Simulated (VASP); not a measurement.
All values below come from PBEsol GGA, VASP's PBE PAW potentials (set 64) (plane waves; VASP).

A VASP calculation is set up with these files.

File KPOINTS:
```
k-points along high-symmetry lines
15
Line-mode
Reciprocal
  0.000000   0.000000   0.000000 ! GAMMA
  0.000000   0.500000   0.000000 ! X

  0.000000   0.500000   0.000000 ! X
  0.500000   0.500000   0.000000 ! M

  0.500000   0.500000   0.000000 ! M
  0.000000   0.000000   0.000000 ! GAMMA

  0.000000   0.000000   0.000000 ! GAMMA
  0.500000   0.500000   0.500000 ! R

  0.500000   0.500000   0.500000 ! R
  0.000000   0.500000   0.000000 ! X

  0.500000   0.500000   0.500000 ! R
  0.500000   0.500000   0.000000 ! M
```

File POSCAR:
```
Ga4AsSb3
5.9982370
  0.9999999402   0.0000000000   0.0000000000
  0.0000000000   0.9999999402   0.0000000000
  0.0000000000   0.0000000000   0.9999999402
Ga Sb As
4 3 1
direct
  0.0089905141   0.9910094859   0.9910094859
  0.4910094859   0.5089905141   0.9910094859
  0.4910094859   0.9910094859   0.5089905141
  0.0089905141   0.5089905141   0.5089905141
  0.2500000000   0.2500000000   0.2500000000
  0.7500000000   0.7500000000   0.2500000000
  0.7500000000   0.2500000000   0.7500000000
  0.2500000000   0.7500000000   0.7500000000
```

**INCAR**
```
! general
SYSTEM =Ga4AsSb3
PREC   =Accurate
ENCUT  =400
LREAL  =.FALSE.
LASPH  =.TRUE.
ICHARG =11

! electronic loop
EDIFF  =1E-7
NELM   =100
ALGO   =Normal
LMAXMIX=4

! smearing
ISMEAR =0
SIGMA  =0.05

! functional
GGA    =PS

! output
LWAVE  =.FALSE.
LCHARG =.FALSE.
LORBIT =11
```

POTCAR, in this order: Ga_d Sb As (PBE.64 set). Program: vasp_std. Read from the step before: CHGCAR.

Output of the run:

File OSZICAR:
```
       N       E                     dE             d eps       ncg     rms          rms(c)
DAV:   1     0.530891312708E+03    0.53089E+03   -0.28340E+04  7934   0.188E+03
DAV:   2     0.455637645618E+02   -0.48533E+03   -0.47526E+03  8555   0.482E+02
DAV:   3    -0.270346758244E+02   -0.72598E+02   -0.69992E+02  8912   0.147E+02
DAV:   4    -0.312746955369E+02   -0.42400E+01   -0.41613E+01  9262   0.354E+01
DAV:   5    -0.314133390731E+02   -0.13864E+00   -0.13713E+00  9733   0.611E+00
DAV:   6    -0.314199511599E+02   -0.66121E-02   -0.66048E-02 11359   0.130E+00
DAV:   7    -0.314200383360E+02   -0.87176E-04   -0.87133E-04  9727   0.142E-01
DAV:   8    -0.314200410415E+02   -0.27055E-05   -0.27057E-05 11291   0.262E-02
DAV:   9    -0.314200410844E+02   -0.42884E-07   -0.42890E-07  7157   0.253E-03
   1 F= -.31420041E+02 E0= -.31417236E+02  d E =-.560961E-02
```

### OUTCAR
```
 val. band max:        4.5983717004   @ k =   0.0000   0.0357   0.0000

 cond. band min:       4.6116672715   @ k =   0.0357   0.0357   0.0000



 k-point     1 :       0.0000    0.0000    0.0000
  band No.  band energies     occupation
      1     -10.4567      2.00000
      2     -10.4283      2.00000
      3     -10.4283      2.00000
      4     -10.3767      2.00000
      5     -10.3767      2.00000
      6     -10.3767      2.00000
      7     -10.3497      2.00000
      8     -10.3497      2.00000
      9     -10.3497      2.00000
     10     -10.3446      2.00000
     11     -10.3446      2.00000
     12     -10.3446      2.00000
     13     -10.3347      2.00000
     14     -10.3347      2.00000
     15     -10.3347      2.00000
     16     -10.3205      2.00000
     17     -10.3204      2.00000
     18     -10.3143      2.00000
     19     -10.3143      2.00000
     20     -10.3143      2.00000
     21      -7.3928      2.00000
     22      -5.4658      2.00000
     23      -4.3577      2.00000
     24      -4.3577      2.00000
     25      -2.2713      2.00000
     26      -2.2713      2.00000
     27      -2.2713      2.00000
     28       1.8239      2.00000
     29       1.8239      2.00000
     30       1.8239      2.00000
     31       2.0621      2.00000
     32       2.0621      2.00000
     33       2.0621      2.00000
     34       4.5192      1.97980
     35       4.6173      0.65116
     36       4.6173      0.65116
     37       4.6173      0.65116
     38       5.5629      0.00000
     39       5.5629      0.00000
     40       5.5629      0.00000
     41       5.7266      0.00000
     42       5.7266      0.00000
     43       6.0521      0.00000

 k-point     2 :       0.0000    0.0357    0.0000
  band No.  band energies     occupation
      1     -10.4567      2.00000
      2     -10.4282      2.00000
      3     -10.4282      2.00000
      4     -10.3769      2.00000
      5     -10.3767      2.00000
      6     -10.3767      2.00000
...
```

The density is held fixed in this step, so its total energy and stress have no physical meaning. The two band edges printed first are sorted by occupation and don't mark a real gap: at Γ, bands 35 to 37 are degenerate and partly filled, so the gap is zero here. That is a failure of PBEsol, which underestimates gaps: GaAs, GaSb and their alloys are semiconductors. Unless said otherwise, spin-orbit coupling is left out, though it shifts the bands of the heavy elements here.

The structure was generated: Ga4AsSb3 was put into an ordered model structure (P-43m), which need not be its known phase. It was relaxed first.
